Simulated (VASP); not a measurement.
Method: PBE GGA, VASP's PBE PAW potentials (set 64) (plane waves; VASP 6.6.1).

VASP ran on this input.

KPOINTS:
```
Automatic mesh
0
Gamma
5 5 3
0 0 0
```

File POSCAR:
```
CdI2
1
    4.2910100000     0.0000000000     0.0000000000
   -2.1455050000     3.7161240000     0.0000000000
    0.0000000000     0.0000000000     7.3035800000
Cd I
1 2
Direct
  0.0025040000  -0.0002650000  -0.0062300000
  0.3443060000   0.6739010000   0.2460840000
  0.6531890000   0.3263630000   0.7601460000
```

### INCAR
```
ALGO = Normal
EDIFF = 1E-6
ENCUT = 300
GGA = PE
ISIF = 2
ISMEAR = 0
LASPH = .TRUE.
LCHARG = .FALSE.
LMAXMIX = 4
LREAL = .FALSE.
LWAVE = .FALSE.
NELM = 100
PREC = Accurate
SIGMA = 0.01
SYSTEM = CdI2
```

POTCAR, in this order: Cd I (PBE.64 set). Program: vasp_std.

Output of the run:

### OUTCAR
```
 ion  position               nearest neighbor table
   1  0.003  1.000  0.994-   3 2.96   3 3.03   3 3.04   2 3.06   2 3.09   2 3.11
   2  0.344  0.674  0.246-   1 3.06   1 3.09   1 3.11
   3  0.653  0.326  0.760-   1 2.96   1 3.03   1 3.04
  LATTYP: Found a hexagonal cell.
 ALAT       =     4.2910100000
 C/A-ratio  =     1.7020654811
 Subroutine PRICEL returns:
 Original cell was already a primitive cell.
 Subroutine GETGRP returns: Found  1 space group operations
The static configuration has the point symmetry C_1 .
The dynamic configuration has the point symmetry C_1 .
 Subroutine INISYM returns: Found  1 space group operations
 Subroutine IBZKPT returns following result:
 Found     38 irreducible k-points:

 Following reciprocal coordinates:
            Coordinates               Weight
  0.000000  0.000000  0.000000      1.000000
  0.200000 -0.000000  0.000000      2.000000
  0.000000  0.200000  0.000000      2.000000
 -0.200000  0.200000  0.000000      2.000000
  0.400000 -0.000000  0.000000      2.000000
  0.000000  0.400000  0.000000      2.000000
 -0.400000  0.400000  0.000000      2.000000
  0.200000  0.200000  0.000000      2.000000
 -0.200000  0.400000  0.000000      2.000000
 -0.400000  0.200000  0.000000      2.000000
  0.400000  0.200000  0.000000      2.000000
 -0.200000 -0.400000  0.000000      2.000000
  0.400000  0.400000  0.000000      2.000000
  0.000000  0.000000  0.333333      2.000000
  0.200000 -0.000000  0.333333      2.000000
  0.000000  0.200000  0.333333      2.000000
 -0.200000  0.200000  0.333333      2.000000
 -0.200000  0.000000  0.333333      2.000000
  0.000000 -0.200000  0.333333      2.000000
  0.200000 -0.200000  0.333333      2.000000
  0.400000 -0.000000  0.333333      2.000000
  0.000000  0.400000  0.333333      2.000000
...
```

File OSZICAR:
```
       N       E                     dE             d eps       ncg     rms          rms(c)
DAV:   1     0.122813006616E+03    0.12281E+03   -0.85519E+03  1292   0.824E+02
DAV:   2     0.301890198293E+00   -0.12251E+03   -0.12032E+03  1624   0.224E+02
DAV:   3    -0.578434883872E+01   -0.60862E+01   -0.60785E+01  1517   0.528E+01
DAV:   4    -0.588554191274E+01   -0.10119E+00   -0.10119E+00  2088   0.624E+00
DAV:   5    -0.588577864643E+01   -0.23673E-03   -0.23673E-03  1688   0.294E-01    0.605E+00
DAV:   6    -0.554271513046E+01    0.34306E+00   -0.73714E-01  1355   0.821E+00    0.510E+00
DAV:   7    -0.551121725751E+01    0.31498E-01   -0.24136E-01  1565   0.304E+00    0.210E+00
DAV:   8    -0.551023869223E+01    0.97857E-03   -0.29723E-02  1447   0.188E+00    0.395E-01
DAV:   9    -0.551011268648E+01    0.12601E-03   -0.30777E-03  1647   0.585E-01    0.128E-01
DAV:  10    -0.551013146939E+01   -0.18783E-04   -0.30590E-04  1538   0.168E-01    0.401E-02
DAV:  11    -0.551014417823E+01   -0.12709E-04   -0.30380E-05  1649   0.471E-02    0.191E-02
DAV:  12    -0.551014629313E+01   -0.21149E-05   -0.50459E-06  1705   0.161E-02    0.898E-03
DAV:  13    -0.551014645087E+01   -0.15775E-06   -0.12887E-06  1180   0.765E-03
   1 F= -.55101465E+01 E0= -.55101465E+01  d E =-.345017E-18
```

### OUTCAR
```
------------------------ aborting loop because EDIFF is reached ----------------------------------------
  FORCE on cell =-STRESS in cart. coord.  units (eV):
  Direction    XX          YY          ZZ          XY          YZ          ZX
  --------------------------------------------------------------------------------------
  Total        0.1590588      0.1843026     -0.3646720     -0.0045975     -0.0701750     -0.1108647
  in kB        2.1881780      2.5354583     -5.0168083     -0.0632475     -0.9654010     -1.5251705
  external PRESSURE =      -0.0977240 kB  Pullay stress =       0.0000000 kB
  volume of cell :      116.46
      direct lattice vectors                 reciprocal lattice vectors
     4.291010000  0.000000000  0.000000000     0.233045367  0.134548793  0.000000000
    -2.145505000  3.716124000  0.000000000     0.000000000  0.269097587  0.000000000
     0.000000000  0.000000000  7.303580000     0.000000000  0.000000000  0.136919155
  FREE ENERGIE OF THE ION-ELECTRON SYSTEM (eV)
  ---------------------------------------------------
  free  energy   TOTEN  =        -5.5101464509 eV

  energy  without entropy=       -5.5101464509  energy(sigma->0) =       -5.51014645
```
(Selected blocks of OUTCAR.)

At this cut-off the stress carries a Pulay error, which pulls relaxed volumes low.

The structure comes from a computed database's CdI2 entry; how it stands against other phases isn't given here. The cell was not relaxed at this level, atoms are displaced from their ideal sites.
